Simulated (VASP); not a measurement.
# LuNiO2 (P1) in VASP: single point with r2SCAN

Aim: the single point of LuNiO2 with r2SCAN.

All numbers are computed with VASP 6.6.1; they aren't measurements. Logs are shortened: lines on timing, memory, paths and dates and some standing lists are left out, and cuts for length are marked.

## Step 1: The crystal as given

The typed cell holds 4 atoms: a = 2.900 Å, b = 2.974 Å, c = 5.373 Å, α = 105.43°, β = 106.30°, γ = 60.36°.

The cell was built by a generator and needn't be a form met in nature.

## Step 2: Single point, r2SCAN

POSCAR reads:

```
LuNiO2
1.0
    1.4393180000      2.5170650000     -0.0150520000
   -1.5138270000      2.5600820000      0.0117780000
   -0.0197980000     -1.6955270000      5.0979900000
Lu Ni O
1 1 2
Direct
    0.5035940000      0.5491490000      0.5360030000
    0.0333570000      0.9790110000      0.0054830000
    0.2752270000      0.3115700000      0.7940860000
    0.7449800000      0.7269760000      0.1865330000
```

INCAR.step1 reads:

```
  ALGO = Normal
  EDIFF = 1E-4
  ENCUT = 520
  GGA = PE
  ISMEAR = -5
  LASPH = True
  LCHARG = False
  LMAXMIX = 4
  LREAL = False
  LWAVE = True
  NELM = 100
  PREC = Accurate
  SIGMA = 0.1
```

INCAR.step2 reads:

```
  ALGO = Normal
  EDIFF = 1E-6
  ENCUT = 520
  ISIF = 2
  ISMEAR = -1
  ISTART = 1
  LASPH = True
  LCHARG = False
  LMAXMIX = 4
  LMIXTAU = True
  LORBIT = 10
  LREAL = False
  LWAVE = False
  METAGGA = R2SCAN
  NELM = 100
  PREC = Accurate
  SIGMA = 0.1
```

KPOINTS reads:

```
Automatic mesh
0
Gamma
  7 7 4
  0.5 0.5 0.5
```

Potentials or basis: VASP PAW PBE potentials, release 64 (Lu, Ni, O).

Launch:

```
$ cat potpaw_PBE.64/Lu/POTCAR potpaw_PBE.64/Ni/POTCAR potpaw_PBE.64/O/POTCAR > POTCAR
$ cp INCAR.step1 INCAR
$ mpirun -np 1 vasp_std > vasp.out
$ cp INCAR.step2 INCAR
$ mpirun -np 1 vasp_std > vasp.out
```

OUTCAR:

```text
EDIFF = 1E-6
   ENCUT = 520
   ISIF = 2
   ISMEAR = -1
   ISTART = 1
   LASPH = True
   LORBIT = 10
   LREAL = False
   METAGGA = R2SCAN
   NELM = 100
   PREC = Accurate

 ion  position               nearest neighbor table
   1  0.504  0.549  0.536-   3 2.09   3 2.15   3 2.20   4 2.39   4 2.43   4 2.57   2 2.89   2 2.90
                             2 3.02   2 3.11   2 3.22   2 3.27
   2  0.033  0.979  0.005-   4 1.87   3 1.90   4 1.92   4 2.01   3 2.04   3 2.12   1 2.89   1 2.90
                             1 3.02   1 3.11   1 3.22   1 3.27
   3  0.275  0.312  0.794-   2 1.90   2 2.04   1 2.09   2 2.12   1 2.15   1 2.20
   4  0.745  0.727  0.187-   2 1.87   2 1.92   2 2.01   1 2.39   1 2.43   1 2.57

  LATTYP: Found a triclinic cell.
 ALAT       =     5.0414679226
 B/A-ratio  =     0.5858571740
 C/A-ratio  =     1.0656793723
 COS(alpha) =     0.0077077197
 COS(beta)  =     0.1659652836
 COS(gamma) =     0.8640664696

  Lattice vectors:

 A1 = (   4.3924630000,   2.4740480000,  -0.0418820000)
 A2 = (   2.9531450000,  -0.0430170000,  -0.0268300000)
 A3 = (   0.0197980000,   1.6955270000,  -5.0979900000)

Analysis of symmetry for initial positions (statically):
=====================================================================
 Subroutine PRICEL returns:
 Original cell was already a primitive cell.

 Routine SETGRP: Setting up the symmetry group for a
 triclinic supercell.

 Subroutine GETGRP returns: Found  1 space group operations
 (whereof  1 operations were pure point group operations)
 out of a pool of  2 trial point group operations.

The static configuration has the point symmetry C_1 .

Analysis of symmetry for dynamics (positions and initial velocities):
=====================================================================
 Subroutine PRICEL returns:
 Original cell was already a primitive cell.

 Routine SETGRP: Setting up the symmetry group for a
 triclinic supercell.

 Subroutine GETGRP returns: Found  1 space group operations
 (whereof  1 operations were pure point group operations)
 out of a pool of  2 trial point group operations.

The dynamic configuration has the point symmetry C_1 .

 Subroutine INISYM returns: Found  1 space group operations
 (whereof  1 operations are pure point group operations),
 and found     1 'primitive' translations

----------------------------------------------------------------------------------------

                                     Primitive cell

  volume of cell :      38.1991

  direct lattice vectors                    reciprocal lattice vectors
     1.439318000  2.517065000 -0.015052000     0.342187396  0.202026921  0.068520481
    -1.513827000  2.560082000  0.011778000    -0.335255521  0.192081368  0.062581872
    -0.019798000 -1.695527000  5.097990000     0.001784869  0.000152722  0.196213465

  length of vectors
     2.899565326  2.974194135  5.372588371     0.403239565  0.391417944  0.196221642

  position of ions in fractional coordinates (direct lattice)
     0.503594000  0.549149000  0.536003000
     0.033357000  0.979011000  0.005483000
     0.275227000  0.311570000  0.794086000
     0.744980000  0.726976000  0.186533000

  ion indices of the primitive-cell ions
   primitive index   ion index
                 1           1
                 2           2
                 3           3
                 4           4

----------------------------------------------------------------------------------------

 KPOINTS: Automatic mesh

Automatic generation of k-mesh.
 Grid dimensions read from file:
 generate k-points for:    7    7    4

 Generating k-lattice:

  Cartesian coordinates                     Fractional coordinates (reciprocal lattice)
     0.048883914  0.028860989  0.009788640     0.142857143 -0.000000000 -0.000000000
    -0.047893646  0.027440195  0.008940267    -0.000000000  0.142857143  0.000000000
     0.000446217  0.000038180  0.049053366     0.000000000  0.000000000  0.250000000

  Length of vectors
     0.057605652  0.055916849  0.049055411

  Shift w.r.t. Gamma in fractional coordinates (k-lattice)
     0.500000000  0.500000000  0.500000000

 Subroutine IBZKPT returns following result:
 ===========================================

 Found     98 irreducible k-points:

 Following reciprocal coordinates:
            Coordinates               Weight
  0.071429  0.071429  0.125000      2.000000
  0.214286  0.071429  0.125000      2.000000
  0.357143  0.071429  0.125000      2.000000
  0.500000  0.071429  0.125000      2.000000
 -0.357143  0.071429  0.125000      2.000000
 -0.214286  0.071429  0.125000      2.000000
[... 16 lines left out ...]
  0.214286  0.500000  0.125000      2.000000
  0.357143  0.500000  0.125000      2.000000
 [... further k-points ...]
   k-points           NKPTS =     98   k-points in BZ     NKDIM =     98   number of bands    NBANDS=     28
   number of dos      NEDOS =    301   number of ions     NIONS =      4
   total plane-waves  NPLWV =  23040
   dimension x,y,z NGX =    24 NGY =   24 NGZ =   40
   dimension x,y,z NGXF=    48 NGYF=   48 NGZF=   80
   ions per type =               1   1   2
   NGX,Y,Z   is equivalent  to a cutoff of  13.76, 13.42, 12.38 a.u.
   NGXF,Y,Z  is equivalent  to a cutoff of  27.52, 26.83, 24.75 a.u.
 SYSTEM =  unknown system
   PREC   = accura    normal or accurate (medium, high low for compatibility)
   ISTART =      1    job   : 0-new  1-cont  2-samecut
   ICHARG =      0    charge: 1-file 2-atom 10-const
   ISPIN  =      1    spin polarized calculation?
   LNONCOLLINEAR =      F non collinear calculations
   LSORBIT =      F    spin-orbit coupling
   LASPH  =      T    aspherical Exc in radial PAW
   ENCUT  =  520.0 eV  38.22 Ry    6.18 a.u.   5.39  5.53  9.99*2*pi/ulx,y,z
   NELM   =    100;   NELMIN=  2; NELMDL=  0     # of ELM steps
   EDIFF  = 0.1E-05   stopping-criterion for ELM
   LREAL  =      F    real-space projection
   EDIFFG = 0.1E-04   stopping-criterion for IOM
   NSW    =      0    number of steps for IOM
   IBRION =     -1    ionic relax: 0-MD 1-quasi-New 2-CG
   NFREE  =      0    steps in history (QN), initial steepest desc. (CG)
   ISIF   =      2    stress and relaxation
   ISYM   =      2    0-nonsym 1-usesym 2-fastsym
   POTIM  = 0.5000    time-step for ionic-motion
   TEBEG  =    0.0;   TEEND  =   0.0 temperature during run
   PSTRESS=    0.0 pullay stress
   NELECT =      47.0000    total number of electrons
   NUPDOWN=      -1.0000    fix difference up-down
   EMIN   =  10.00;   EMAX   =-10.00  energy-range for DOS
   EFERMI =   0.00;   METHOD = LEGACY
   ISMEAR =    -1;   SIGMA  =   0.10  broadening in eV -4-tet -1-fermi 0-gaus
   EFERMI_NEDOS =   21; number of points for ismear=-14 and -15
   IALGO  =     38    algorithm
   IMIX   =      4    mixing-type and parameters
     AMIX     =   0.40;   BMIX     =  1.00
     AMIX_MAG =   1.60;   BMIX_MAG =  1.00
  volume/ion in A,a.u.               =       9.55        64.45
  Fermi-wavevector in a.u.,A,eV,Ry     =   1.754243  3.315039 41.870156  3.077370
  Thomas-Fermi vector in A             =   2.824222
   LORBIT       =     10    0 simple, 1 ext, 2 COOP (PROOUT), +10 PAW based schemes
   METAGGA = R2SCAN    functional components
   LHFCALC =     F    Hartree Fock is set to
   AEXX    =    0.0000 exact exchange contribution
   IVDW    =     0    specifies the selected vdW correction
   LEPSILON=     F    determine dielectric tensor
   LRPA    =     F    only Hartree local field effects (RPA)
 non-spin polarized calculation
  energy-cutoff  :      520.00
  volume of cell :       38.20
 maximum number of plane-waves:      1048
 NGX is ok and might be reduce to    24
   NGX = 11   NGY = 11   NGZ = 19

 number of electron      47.0000001 magnetization

 Free energy of the ion-electron system (eV)
  ---------------------------------------------------
  ext. energy  EPLUGINS =         0.00000000
  ---------------------------------------------------
  free energy    TOTEN  =       -67.13176125 eV

  energy without entropy =      -66.96726113  energy(sigma->0) =      -67.04951119

 E-fermi :   8.2924     XC(G=0): -14.4952

 val. band max:        8.2914456914   @ k =   0.5000   0.2143   0.3750
 cond. band min:       8.2983257867   @ k =   0.3571   0.5000   0.1250
 fundamental gap:      0.0068800953
 Fermi energy:         8.2923923849

 k-point     1 :       0.0714    0.0714    0.1250
  band No.  band energies     occupation
      1     -50.1791      2.00000
      2     -20.8839      2.00000
      3     -19.7505      2.00000
      4     -19.6448      2.00000
      5     -14.5902      2.00000
      6     -12.7331      2.00000
[... 20 lines left out ...]
     27      11.4925      0.00000
     28      11.8202      0.00000

 k-point     2 :       0.2143    0.0714    0.1250
  band No.  band energies     occupation
      1     -50.1292      2.00000
      2     -20.7699      2.00000
      3     -20.2793      2.00000
      4     -19.7923      2.00000
      5     -14.1598      2.00000
      6     -12.8953      2.00000
[... 20 lines left out ...]
     27      12.3686      0.00000
     28      12.4379      0.00000

 k-point     3 :       0.3571    0.0714    0.1250
  band No.  band energies     occupation
      1     -50.0507      2.00000
      2     -21.2267      2.00000
      3     -20.3261      2.00000
      4     -20.0013      2.00000
      5     -13.8657      2.00000
      6     -12.8475      2.00000
[... 20 lines left out ...]
     27      13.1691      0.00000
     28      14.4408      0.00000

 k-point     4 :       0.5000    0.0714    0.1250
  band No.  band energies     occupation
      1     -50.0028      2.00000
      2     -21.6353      2.00000
      3     -20.1667      2.00000
      4     -20.1179      2.00000
      5     -13.7899      2.00000
      6     -12.7761      2.00000
[... 20 lines left out ...]
     27      14.2238      0.00000
     28      15.0076      0.00000

 k-point     5 :      -0.3571    0.0714    0.1250
  band No.  band energies     occupation
      1     -50.0224      2.00000
      2     -21.4528      2.00000
      3     -20.2271      2.00000
      4     -20.1032      2.00000
      5     -13.7042      2.00000
      6     -12.9517      2.00000
[... 20 lines left out ...]
     27      13.7444      0.00000
     28      14.8965      0.00000

 k-point     6 :      -0.2143    0.0714    0.1250
  band No.  band energies     occupation
      1     -50.0944      2.00000
      2     -20.8404      2.00000
      3     -20.4194      2.00000
      4     -19.9223      2.00000
      5     -14.0346      2.00000
      6     -12.8886      2.00000
[... 463 lines left out ...]
      5     -13.8879      2.00000
      6     -12.7632      2.00000
[... 20 lines left out ...]
     27      13.9010      0.00000
     28      14.7818      0.00000

 k-point    22 :       0.0714    0.5000    0.1250
  band No.  band energies     occupation
      1     -50.0271      2.00000
      2     -21.5463      2.00000
      3     -20.2231      2.00000
      4     -20.0273      2.00000
      5     -13.8334      2.00000
      6     -12.7641      2.00000
[... 20 lines left out ...]
     27      14.2260      0.00000
     28      14.8579      0.00000

 k-point    23 :       0.2143    0.5000    0.1250
  band No.  band energies     occupation
      1     -50.0203      2.00000
      2     -21.2875      2.00000
      3     -20.4535      2.00000
      4     -20.1794      2.00000
      5     -13.6815      2.00000
      6     -12.8508      2.00000
[... 20 lines left out ...]
     27      14.0027      0.00000
     28      14.4821      0.00000

 k-point    24 :       0.3571    0.5000    0.1250
  band No.  band energies     occupation
      1     -50.0117      2.00000
      2     -21.4989      2.00000
      3     -20.2858      2.00000
      4     -20.1429      2.00000
      5     -13.7152      2.00000
      6     -12.8370      2.00000
[... 20 lines left out ...]
     27      14.0275      0.00000
     28      14.7955      0.00000

 [... further k-points ...]
[... 5 lines left out ...]
  --------------------------------------------------------------------------------------
  -------------------------------------------------------------------------------------
  Total       13.1769654     14.9664869      4.3777911      0.7290677     -0.5995191      0.0612290
  in kB      552.6792108    627.7368060    183.6169436     30.5791622    -25.1455291      2.5681172
  external PRESSURE =     454.6776535 kB  Pullay stress =       0.0000000 kB

 VOLUME and BASIS-vectors are now :
 -----------------------------------------------------------------------------
  energy-cutoff  :      520.00
  volume of cell :       38.20
      direct lattice vectors                 reciprocal lattice vectors
     1.439318000  2.517065000 -0.015052000     0.342187396  0.202026921  0.068520481
    -1.513827000  2.560082000  0.011778000    -0.335255521  0.192081368  0.062581872
    -0.019798000 -1.695527000  5.097990000     0.001784869  0.000152722  0.196213465

 POSITION                                       TOTAL-FORCE (eV/Angst)
 -----------------------------------------------------------------------------------
     -0.11710      1.76464      2.73143         0.130028      0.155891     -3.371227
     -1.43415      2.58101      0.03898        -0.723244     -0.019105      0.394902
     -0.09125      0.14401      4.04777         0.245659     -0.249528     -0.781926
     -0.03195      3.42001      0.94829         0.347558      0.112743      3.758251
 -----------------------------------------------------------------------------------
    total drift:                               -0.012361      0.015754     -0.027524

  FREE ENERGIE OF THE ION-ELECTRON SYSTEM (eV)
  ---------------------------------------------------
  free  energy   TOTEN  =       -67.1317612535 eV

  energy  without entropy=      -66.9672611278  energy(sigma->0) =      -67.04951119

 total charge

# of ion       s       p       d       f       tot
--------------------------------------------------
    1        2.258   6.139   1.286  14.166  23.850
    2        0.401   0.587   8.516   0.000   9.504
    3        1.583   3.567   0.000   0.000   5.150
    4        1.577   3.492   0.000   0.000   5.069
--------------------------------------------------
tot          5.819  13.785   9.802  14.166  43.573
```

Run time: 4.2 min. Hardware: 1 thread of Intel Xeon Platinum 8488C (Sapphire Rapids), shared host; peak memory 0.27 GiB.

What came out:

```yaml
Free_energy: -67.1318 eV
Pressure: 45.5 GPa
Largest_force: 3.776 eV/Å
Band_gap_on_the_k_mesh: none (metal or under the smearing width)
Valence_electrons_inside_the_program's_atomic_spheres: Lu 23.85; Ni 9.50; O 5.15, 5.07
```

Forces in eV/Å, atoms in the order of the input:
```
Lu   0.130  0.156 -3.371
Ni  -0.723 -0.019  0.395
O    0.246 -0.250 -0.782
O    0.348  0.113  3.758
```

Caveat: the k mesh is coarse (spacing up to 0.36 Å⁻¹), so the values aren't converged; the pressure on the cell as given is tens of GPa; the PAW data sets were made with another functional, which shifts forces and pressure a little; an odd number of electrons without spin polarisation forces a metal; a magnetic or distorted state may lie lower; the run has no spin polarisation; semilocal functionals often make such compounds metallic where correlation or magnetic order opens a gap, which also shifts bond lengths; tetrahedron occupations give inexact forces and stress in metals. Spin-orbit coupling is left out, which matters for the levels of Lu.
